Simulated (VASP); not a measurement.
# TiO2F (P4/mmm) in VASP: further runs

The runs below take TiO2F through single point, relaxation of cell and atoms, with PBEsol.

Program: VASP 6.6.1. These are calculated values, not measurements. Logs are shortened: lines on timing, memory, paths and dates and some standing lists are left out, and cuts for length are marked.

**1. The cell of the first run**

The structure is tetragonal, space group P4/mmm (No. 123). Conventional cell: a = 3.768 Å, b = 3.768 Å, c = 3.915 Å, α = 90.00°, β = 90.00°, γ = 90.00°. Within 2.5 Å of Ti (site symmetry 4/mmm) lie 4 O at 1.88 Å and 2 F at 1.96 Å. O (site symmetry mmm) has 2 Ti at 1.88 Å within 2.5 Å. F (site symmetry 4/mmm) has 2 Ti at 1.96 Å within 2.6 Å.

**2. Single point, PBEsol**

Contents of INCAR:

```
SYSTEM = TiO2F
  PREC = Accurate
  ENCUT = 600
  EDIFF = 1E-6
  ISMEAR = 1
  SIGMA = 0.05
  LREAL = .False.
  LASPH = .True.
  NELM = 120
  ALGO = Normal
  ISIF = 2
  LWAVE = .False.
  LCHARG = .False.
  GGA = PS
  NBANDS = 24
  GGA_COMPAT = .False.
```

Contents of KPOINTS:

```
regular mesh
0
Gamma
  5 5 5
  0 0 0
```

Contents of POSCAR:

```
TiO2F
1.0
    3.7677957797      0.0000000000      0.0000000000
    0.0000000000      3.7677957797      0.0000000000
    0.0000000000      0.0000000000      3.9147350723
Ti O F
1 2 1
Direct
    0.5000000000      0.5000000000      0.5000000000
    0.5000000000      0.0000000000      0.5000000000
    0.0000000000      0.5000000000      0.5000000000
    0.5000000000      0.5000000000      0.0000000000
```

Potentials or basis: VASP PAW PBE potentials, release 64 (Ti_sv, O, F).

Started as:

```bash
cat potpaw_PBE.64/Ti_sv/POTCAR potpaw_PBE.64/O/POTCAR potpaw_PBE.64/F/POTCAR > POTCAR
mpirun -np 1 vasp_std > vasp.out
```

OUTCAR:

```text
SYSTEM = TiO2F
   PREC = Accurate
   ENCUT = 600
   EDIFF = 1E-6
   ISMEAR = 1
   LREAL = .False.
   LASPH = .True.
   NELM = 120
   ISIF = 2
   GGA = PS

 ion  position               nearest neighbor table
   1  0.500  0.500  0.500-   2 1.88   3 1.88   2 1.88   3 1.88   4 1.96   4 1.96
   2  0.500  0.000  0.500-   1 1.88   1 1.88
   3  0.000  0.500  0.500-   1 1.88   1 1.88
   4  0.500  0.500  0.000-   1 1.96   1 1.96

  LATTYP: Found a simple tetragonal cell.
 ALAT       =     3.7677957797
 C/A-ratio  =     1.0389987412

  Lattice vectors:

 A1 = (   3.7677957797,   0.0000000000,   0.0000000000)
 A2 = (   0.0000000000,   3.7677957797,   0.0000000000)
 A3 = (   0.0000000000,   0.0000000000,   3.9147350723)

Analysis of symmetry for initial positions (statically):
=====================================================================
 Subroutine PRICEL returns:
 Original cell was already a primitive cell.

 Routine SETGRP: Setting up the symmetry group for a
 simple tetragonal supercell.

 Subroutine GETGRP returns: Found 16 space group operations
 (whereof 16 operations were pure point group operations)
 out of a pool of 16 trial point group operations.

The static configuration has the point symmetry D_4h.

Analysis of symmetry for dynamics (positions and initial velocities):
=====================================================================
 Subroutine PRICEL returns:
 Original cell was already a primitive cell.

 Routine SETGRP: Setting up the symmetry group for a
 simple tetragonal supercell.

 Subroutine GETGRP returns: Found 16 space group operations
 (whereof 16 operations were pure point group operations)
 out of a pool of 16 trial point group operations.

The dynamic configuration has the point symmetry D_4h.

 Subroutine INISYM returns: Found 16 space group operations
 (whereof 16 operations are pure point group operations),
 and found     1 'primitive' translations

----------------------------------------------------------------------------------------

                                     Primitive cell

  volume of cell :      55.5747

  direct lattice vectors                    reciprocal lattice vectors
     3.767795780  0.000000000  0.000000000     0.265407166  0.000000000  0.000000000
     0.000000000  3.767795780  0.000000000     0.000000000  0.265407166  0.000000000
     0.000000000  0.000000000  3.914735072     0.000000000  0.000000000  0.255445128

  length of vectors
     3.767795780  3.767795780  3.914735072     0.265407166  0.265407166  0.255445128

  position of ions in fractional coordinates (direct lattice)
     0.500000000  0.500000000  0.500000000
     0.500000000  0.000000000  0.500000000
     0.000000000  0.500000000  0.500000000
     0.500000000  0.500000000  0.000000000

  ion indices of the primitive-cell ions
   primitive index   ion index
                 1           1
                 2           2
                 3           3
                 4           4

----------------------------------------------------------------------------------------

 KPOINTS: regular mesh

Automatic generation of k-mesh.
 Grid dimensions read from file:
 generate k-points for:    5    5    5

 Generating k-lattice:

  Cartesian coordinates                     Fractional coordinates (reciprocal lattice)
     0.053081433  0.000000000  0.000000000     0.200000000  0.000000000  0.000000000
     0.000000000  0.053081433  0.000000000     0.000000000  0.200000000  0.000000000
     0.000000000  0.000000000  0.051089026     0.000000000  0.000000000  0.200000000

  Length of vectors
     0.053081433  0.053081433  0.051089026

  Shift w.r.t. Gamma in fractional coordinates (k-lattice)
     0.000000000  0.000000000  0.000000000

 Subroutine IBZKPT returns following result:
 ===========================================

 Found     18 irreducible k-points:

 Following reciprocal coordinates:
            Coordinates               Weight
  0.000000  0.000000  0.000000      1.000000
  0.200000  0.000000  0.000000      4.000000
  0.400000  0.000000  0.000000      4.000000
  0.200000  0.200000  0.000000      4.000000
  0.400000  0.200000  0.000000      8.000000
  0.400000  0.400000  0.000000      4.000000
[... 10 lines left out ...]
  0.400000  0.200000  0.400000     16.000000
  0.400000  0.400000  0.400000      8.000000
   k-points           NKPTS =     18   k-points in BZ     NKDIM =     18   number of bands    NBANDS=     24
   number of dos      NEDOS =    301   number of ions     NIONS =      4
   total plane-waves  NPLWV =  28800
   dimension x,y,z NGX =    30 NGY =   30 NGZ =   32
   dimension x,y,z NGXF=    60 NGYF=   60 NGZF=   64
   ions per type =               1   2   1
   NGX,Y,Z   is equivalent  to a cutoff of  13.24, 13.24, 13.59 a.u.
   NGXF,Y,Z  is equivalent  to a cutoff of  26.47, 26.47, 27.18 a.u.
 SYSTEM =  TiO2F
   PREC   = accura    normal or accurate (medium, high low for compatibility)
   ISTART =      0    job   : 0-new  1-cont  2-samecut
   ICHARG =      2    charge: 1-file 2-atom 10-const
   ISPIN  =      1    spin polarized calculation?
   LNONCOLLINEAR =      F non collinear calculations
   LSORBIT =      F    spin-orbit coupling
   LASPH  =      T    aspherical Exc in radial PAW
   ENCUT  =  600.0 eV  44.10 Ry    6.64 a.u.   7.53  7.53  7.82*2*pi/ulx,y,z
   NELM   =    120;   NELMIN=  2; NELMDL= -5     # of ELM steps
   EDIFF  = 0.1E-05   stopping-criterion for ELM
   LREAL  =      F    real-space projection
   EDIFFG = 0.1E-04   stopping-criterion for IOM
   NSW    =      0    number of steps for IOM
   IBRION =     -1    ionic relax: 0-MD 1-quasi-New 2-CG
   NFREE  =      0    steps in history (QN), initial steepest desc. (CG)
   ISIF   =      2    stress and relaxation
   ISYM   =      2    0-nonsym 1-usesym 2-fastsym
   POTIM  = 0.5000    time-step for ionic-motion
   TEBEG  =    0.0;   TEEND  =   0.0 temperature during run
   PSTRESS=    0.0 pullay stress
   NELECT =      31.0000    total number of electrons
   NUPDOWN=      -1.0000    fix difference up-down
   EMIN   =  10.00;   EMAX   =-10.00  energy-range for DOS
   EFERMI =   0.00;   METHOD = LEGACY
   ISMEAR =     1;   SIGMA  =   0.05  broadening in eV -4-tet -1-fermi 0-gaus
   EFERMI_NEDOS =   21; number of points for ismear=-14 and -15
   IALGO  =     38    algorithm
   IMIX   =      4    mixing-type and parameters
     AMIX     =   0.40;   BMIX     =  1.00
     AMIX_MAG =   1.60;   BMIX_MAG =  1.00
  volume/ion in A,a.u.               =      13.89        93.76
  Fermi-wavevector in a.u.,A,eV,Ry     =   1.347627  2.546646 24.709520  1.816098
  Thomas-Fermi vector in A             =   2.475362
   LORBIT       =      0    0 simple, 1 ext, 2 COOP (PROOUT), +10 PAW based schemes
   GGA     = PS    functional components
   LHFCALC =     F    Hartree Fock is set to
   AEXX    =    0.0000 exact exchange contribution
   IVDW    =     0    specifies the selected vdW correction
   LEPSILON=     F    determine dielectric tensor
   LRPA    =     F    only Hartree local field effects (RPA)
 non-spin polarized calculation
 Methfessel and Paxton  Order N= 1 SIGMA  =   0.05
  energy-cutoff  :      600.00
  volume of cell :       55.57
 maximum number of plane-waves:      1880
 NGX is ok and might be reduce to    30
   NGX = 15   NGY = 15   NGZ = 15

 number of electron      31.0000001 magnetization

 Free energy of the ion-electron system (eV)
  ---------------------------------------------------
  ext. energy  EPLUGINS =         0.00000000
  ---------------------------------------------------
  free energy    TOTEN  =       -30.39898382 eV

  energy without entropy =      -30.39735105  energy(sigma->0) =      -30.39843956

 E-fermi :  -0.4732     XC(G=0):  -9.2923

 val. band max:       -0.5077916886   @ k =   0.0000   0.0000   0.2000
 cond. band min:      -0.4566459342   @ k =   0.4000   0.2000   0.0000
 fundamental gap:      0.0511457544
 Fermi energy:        -0.4731638430

 k-point     1 :       0.0000    0.0000    0.0000
  band No.  band energies     occupation
      1     -56.0693      2.00000
      2     -32.4622      2.00000
      3     -32.4176      2.00000
      4     -32.4176      2.00000
      5     -21.9249      2.00000
      6     -16.9630      2.00000
[... 16 lines left out ...]
     23      14.6745      0.00000
     24      15.5003      0.00000

 k-point     2 :       0.2000    0.0000    0.0000
  band No.  band energies     occupation
      1     -56.0684      2.00000
      2     -32.4608      2.00000
      3     -32.4550      2.00000
      4     -32.4161      2.00000
      5     -21.9181      2.00000
      6     -16.7930      2.00000
[... 16 lines left out ...]
     23      13.8264      0.00000
     24      15.4158      0.00000

 k-point     3 :       0.4000    0.0000    0.0000
  band No.  band energies     occupation
      1     -56.0670      2.00000
      2     -32.5147      2.00000
      3     -32.4586      2.00000
      4     -32.4138      2.00000
      5     -21.9075      2.00000
      6     -16.6296      2.00000
[... 16 lines left out ...]
     23      11.8795      0.00000
     24      16.4253      0.00000

 k-point     4 :       0.2000    0.2000    0.0000
  band No.  band energies     occupation
      1     -56.0675      2.00000
      2     -32.4594      2.00000
      3     -32.4538      2.00000
      4     -32.4532      2.00000
      5     -21.9115      2.00000
      6     -16.5614      2.00000
[... 16 lines left out ...]
     23      14.0028      0.00000
     24      14.4116      0.00000

 k-point     5 :       0.4000    0.2000    0.0000
  band No.  band energies     occupation
      1     -56.0661      2.00000
      2     -32.5131      2.00000
      3     -32.4572      2.00000
      4     -32.4511      2.00000
      5     -21.9011      2.00000
      6     -16.3342      2.00000
[... 289 lines left out ...]
 k-point    16 :       0.2000    0.2000    0.4000
  band No.  band energies     occupation
      1     -56.0656      2.00000
      2     -32.5770      2.00000
      3     -32.4516      2.00000
      4     -32.4510      2.00000
      5     -21.4353      2.00000
      6     -16.5545      2.00000
[... 16 lines left out ...]
     23      12.5647      0.00000
     24      14.4205      0.00000

 k-point    17 :       0.4000    0.2000    0.4000
  band No.  band energies     occupation
      1     -56.0642      2.00000
      2     -32.5745      2.00000
      3     -32.5106      2.00000
      4     -32.4488      2.00000
      5     -21.4278      2.00000
      6     -16.3231      2.00000
[... 16 lines left out ...]
     23      12.9326      0.00000
     24      13.3772      0.00000

 k-point    18 :       0.4000    0.4000    0.4000
  band No.  band energies     occupation
      1     -56.0627      2.00000
      2     -32.5720      2.00000
      3     -32.5081      2.00000
      4     -32.5079      2.00000
      5     -21.4204      2.00000
      6     -15.8036      2.00000
[... 16 lines left out ...]
     23      13.2973      0.00000
     24      14.2465      0.00000

------------------------ aborting loop because EDIFF is reached ----------------------------------------

  FORCE on cell =-STRESS in cart. coord.  units (eV):
  Direction    XX          YY          ZZ          XY          YZ          ZX
  --------------------------------------------------------------------------------------
  -------------------------------------------------------------------------------------
  Total        0.0557148      0.0557148      0.0736651      0.0000000      0.0000000     -0.0000000
  in kB        1.6062169      1.6062169      2.1237114      0.0000000      0.0000000     -0.0000000
  external PRESSURE =       1.7787151 kB  Pullay stress =       0.0000000 kB

 VOLUME and BASIS-vectors are now :
 -----------------------------------------------------------------------------
  energy-cutoff  :      600.00
  volume of cell :       55.57
      direct lattice vectors                 reciprocal lattice vectors
     3.767795780  0.000000000  0.000000000     0.265407166  0.000000000  0.000000000
     0.000000000  3.767795780  0.000000000     0.000000000  0.265407166  0.000000000
     0.000000000  0.000000000  3.914735072     0.000000000  0.000000000  0.255445128

 POSITION                                       TOTAL-FORCE (eV/Angst)
 -----------------------------------------------------------------------------------
      1.88390      1.88390      1.95737         0.000000      0.000000      0.000000
      1.88390      0.00000      1.95737         0.000000      0.000000      0.000000
      0.00000      1.88390      1.95737         0.000000      0.000000      0.000000
      1.88390      1.88390      0.00000         0.000000      0.000000      0.000000
 -----------------------------------------------------------------------------------
    total drift:                                0.000000      0.000000     -0.000000

  FREE ENERGIE OF THE ION-ELECTRON SYSTEM (eV)
  ---------------------------------------------------
  free  energy   TOTEN  =       -30.3989838241 eV

  energy  without entropy=      -30.3973510457  energy(sigma->0) =      -30.39843956
```

Run time: 22 s. Hardware: 1 thread of Intel Xeon 8481C, shared host; peak memory 0.18 GiB.

Results:

```
Free energy            : -30.3990 eV
Pressure               : 0.2 GPa
Band gap on the k mesh : zero (an odd number of electrons rules out a gap without spin polarisation)
```

Caveat: the PAW data sets were made with another functional, which shifts forces and pressure a little; an odd number of electrons without spin polarisation forces a metal; a magnetic or distorted state may lie lower; semilocal functionals often make such compounds metallic where correlation or magnetic order opens a gap, which also shifts bond lengths.

**3. Relaxation of cell and atoms, PBEsol**

Contents of INCAR:

```
SYSTEM = TiO2F
PREC = Accurate ; ENCUT = 600
EDIFF = 1E-7 ; ISMEAR = 1
SIGMA = 0.05 ; LREAL = .False.
LASPH = .True. ; NELM = 120
ALGO = Normal ; ISIF = 3
LWAVE = .False. ; LCHARG = .False.
GGA = PS ; IBRION = 2
NSW = 80 ; EDIFFG = -0.01
GGA_COMPAT = .False. ; NELMIN = 4
```

Contents of KPOINTS:

```
Automatic mesh
0
Gamma
  6 6 5
  0 0 0
```

POSCAR is that of step 2.

Potentials or basis: VASP PAW PBE potentials, release 64 (Ti_sv, O, F).

Started as:

```bash
cat potpaw_PBE.64/Ti_sv/POTCAR potpaw_PBE.64/O/POTCAR potpaw_PBE.64/F/POTCAR > POTCAR
mpirun -np 1 vasp_std > vasp.out
```

It took 62 s on 1 thread of Intel Xeon 8481C, shared host; peak memory 0.2 GiB.

The run converged. Its results:

```
Free energy                           : -30.3997 eV
Relaxed volume                        : 13.92 Å³/atom
Relaxed cell                          : a = 3.770 Å, b = 3.770 Å, c = 3.917 Å, α = 90.00°, β = 90.00°, γ = 90.00°
Space group after relaxing (to 0.1 Å) : P4/mmm (No. 123)
Energy gained by relaxing             : 0.0 meV/atom
Ionic steps                           : 3
Pressure after relaxing               : 0.0 GPa
Band gap on the k mesh                : zero (an odd number of electrons rules out a gap without spin polarisation)
```

Final structure:
```
Ti O F
1.0
     3.77024    0.00000    0.00000
     0.00000    3.77024    0.00000
     0.00000    0.00000    3.91661
Ti O F
1 2 1
Direct
  0.50000 0.50000 0.50000
  0.50000 0.00000 0.50000
  0.00000 0.50000 0.50000
  0.50000 0.50000 0.00000
```

Levels at points of the mesh, in eV from the Fermi level:
```
           k point  band 12  band 13  band 14  band 15  band 16  band 17  band 18  band 19
(0.00, 0.00, 0.00)    -1.10    -0.38     0.16     0.24     0.24     3.05     3.06     3.06
(0.50, 0.00, 0.00)    -1.65    -1.44    -0.85    -0.52    -0.10     3.10     4.93     4.96
(0.50, 0.50, 0.00)    -2.33    -2.33    -1.38    -1.38     0.94     5.04     5.04     5.69
```

Caveat: the PAW data sets were made with another functional, which shifts forces and pressure a little; an odd number of electrons without spin polarisation forces a metal; a magnetic or distorted state may lie lower; semilocal functionals often make such compounds metallic where correlation or magnetic order opens a gap, which also shifts bond lengths.

The gap in the log of VASP goes by the Fermi energy; the results here count the filled bands.